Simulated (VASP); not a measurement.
**VASP 6.6.1 run: RbCdF₃**

INCAR

```
ISIF = 2
GGA = PE
LREAL = .FALSE.
LWAVE = .FALSE.
NSW = 0
NBANDS = 23
IBRION = -1
ISMEAR = -1
PREC = Accurate
EDIFF = 1E-7
ENCUT = 520
SIGMA = 0.02
LASPH = .TRUE.
NELM = 72
LCHARG = .FALSE.
```

KPOINTS

```
KPOINTS created by Atomic Simulation Environment
0
Gamma
6 6 6
0 0 0
```

POSCAR

```
Rb Cd F
 1.0000000000000000
     4.4145909190513093    0.0000000000000000    0.0000000000000000
     0.0000000000000000    4.4145909190513093    0.0000000000000000
     0.0000000000000000    0.0000000000000000    4.4145909190513093
 Rb  Cd  F
   1   1   3
Cartesian
  0.0000000000000000  0.0000000000000000 -0.0000000000000000
  2.2072954595256546  2.2072954595256546  2.2072954595256546
  2.2072954595256546  2.2072954595256546  0.0000000000000000
  2.2072954595256546  0.0000000000000000  2.2072954595256546
  0.0000000000000000  2.2072954595256546  2.2072954595256546
```

The recommended PBE PAW datasets give the neutral cell 42 valence electrons.

Command

```
mpirun -np 1 vasp_std
```

OSZICAR

```
N       E                     dE             d eps       ncg     rms          rms(c)
DAV:   1     0.356467288408E+03    0.35647E+03   -0.23930E+04   920   0.179E+03
DAV:   2    -0.256734072749E+01   -0.35903E+03   -0.35539E+03  1117   0.415E+02
DAV:   3    -0.215997275426E+02   -0.19032E+02   -0.19010E+02  1068   0.109E+02
DAV:   4    -0.219649915771E+02   -0.36526E+00   -0.36511E+00  1396   0.128E+01
DAV:   5    -0.219753593251E+02   -0.10368E-01   -0.10368E-01  1135   0.127E+00    0.128E+01
DAV:   6    -0.192339160049E+02    0.27414E+01   -0.13416E+01  1217   0.463E+01    0.911E+00
DAV:   7    -0.192771463803E+02   -0.43230E-01   -0.12225E+00   955   0.102E+01    0.568E+00
DAV:   8    -0.192670748177E+02    0.10072E-01   -0.35165E-01  1018   0.497E+00    0.101E+00
DAV:   9    -0.192477145202E+02    0.19360E-01   -0.11364E-01  1011   0.288E+00    0.137E-01
DAV:  10    -0.192487570843E+02   -0.10426E-02   -0.56510E-03  1121   0.762E-01    0.155E-01
DAV:  11    -0.192488997150E+02   -0.14263E-03   -0.23565E-04  1338   0.139E-01    0.609E-02
DAV:  12    -0.192489647264E+02   -0.65011E-04   -0.21482E-04  1060   0.125E-01    0.259E-02
DAV:  13    -0.192489663663E+02   -0.16399E-05   -0.75426E-06  1096   0.279E-02    0.610E-03
DAV:  14    -0.192489663951E+02   -0.28787E-07   -0.31385E-07   974   0.535E-03
   1 F= -.19248966E+02 E0= -.19248966E+02  d E =-.568661E-12
```

From OUTCAR

```
k-points           NKPTS =     20   k-points in BZ     NKDIM =     20   number of bands    NBANDS=     23

   NELECT =      42.0000    total number of electrons

   dimension x,y,z NGX =    36 NGY =   36 NGZ =   36
   dimension x,y,z NGXF=    72 NGYF=   72 NGZF=   72

  energy-cutoff  :      520.00
  volume of cell :       86.03
      direct lattice vectors                 reciprocal lattice vectors
     4.414590919  0.000000000  0.000000000     0.226521555  0.000000000  0.000000000
     0.000000000  4.414590919  0.000000000     0.000000000  0.226521555  0.000000000
     0.000000000  0.000000000  4.414590919     0.000000000  0.000000000  0.226521555

 k-points in reciprocal lattice and weights: KPOINTS created by Atomic Simulation Env
   0.00000000  0.00000000  0.00000000       0.005
   0.16666667  0.00000000  0.00000000       0.028
   0.33333333  0.00000000  0.00000000       0.028
   0.50000000  0.00000000  0.00000000       0.014
   0.16666667  0.16666667  0.00000000       0.056
   0.33333333  0.16666667  0.00000000       0.111
   0.50000000  0.16666667  0.00000000       0.056
   0.33333333  0.33333333  0.00000000       0.056
   ...

 E-fermi :  -0.8523

 k-point     1 :       0.0000    0.0000    0.0000
  band No.  band energies     occupation
      1     -25.2751      2.00000
      2     -22.1600      2.00000
      3     -21.8995      2.00000
      4     -21.8995      2.00000
      5      -9.3606      2.00000
      6      -9.3606      2.00000
      7      -9.3606      2.00000
      8      -6.4175      2.00000
      9      -6.4175      2.00000
     10      -6.4175      2.00000
     11      -5.9897      2.00000
     12      -5.9897      2.00000
     13      -4.5695      2.00000
     14      -4.5695      2.00000
     15      -4.5695      2.00000
     16      -3.0643      2.00000
     17      -3.0643      2.00000
     18      -3.0643      2.00000
     19      -2.9263      2.00000
     20      -2.9263      2.00000
     21      -2.9263      2.00000
     22       1.8316      0.00000
     23       6.7779      0.00000

 k-point     2 :       0.1667    0.0000    0.0000
  band No.  band energies     occupation
      1     -25.2696      2.00000
      2     -22.1448      2.00000
      3     -21.9027      2.00000
      4     -21.8986      2.00000
      5      -9.3722      2.00000
      6      -9.3502      2.00000
      7      -9.3502      2.00000
      8      -6.5531      2.00000
      9      -6.4596      2.00000
     10      -6.4596      2.00000
     11      -6.4166      2.00000
     12      -5.9894      2.00000
     13      -4.5510      2.00000
     14      -4.5510      2.00000
     15      -4.0976      2.00000
     16      -3.1004      2.00000
     17      -3.0545      2.00000
     18      -3.0545      2.00000
     19      -3.0210      2.00000
     20      -2.9210      2.00000
     21      -2.9210      2.00000
     22       2.3055      0.00000
     23       6.9236      0.00000

 ...

  Total        2.0225151      2.0225151      2.0225151     -0.0000000     -0.0000000      0.0000000
  in kB       37.6643917     37.6643917     37.6643917     -0.0000000     -0.0000000      0.0000000
  external PRESSURE =      37.6643917 kB  Pullay stress =       0.0000000 kB

 POSITION                                       TOTAL-FORCE (eV/Angst)
 -----------------------------------------------------------------------------------
      0.00000      0.00000      0.00000         0.000000      0.000000      0.000000
      2.20730      2.20730      2.20730         0.000000      0.000000      0.000000
      2.20730      2.20730      0.00000         0.000000      0.000000      0.000000
      2.20730      0.00000      2.20730         0.000000      0.000000      0.000000
      0.00000      2.20730      2.20730         0.000000      0.000000      0.000000
 -----------------------------------------------------------------------------------
    total drift:                                0.000000      0.000000      0.000000

  FREE ENERGIE OF THE ION-ELECTRON SYSTEM (eV)
  ---------------------------------------------------
  free  energy   TOTEN  =       -19.2489663951 eV

  energy  without entropy=      -19.2489663951  energy(sigma->0) =      -19.24896640
```

It converged. Results: gap between bands v and c on the k mesh 3.20 eV; least direct gap on the k mesh 4.76 eV; pressure 3.8 GPa. Band v is the last that the valence electrons fill when counted band by band, and c is the next.

On sound settings PBE gives a gap of 3.20 eV on its mesh and a pressure of 3.8 GPa for the intended cell.

The run took about 32 s on one core of a shared host (Intel Xeon Platinum 8488C) and held 0.22 GiB at most.
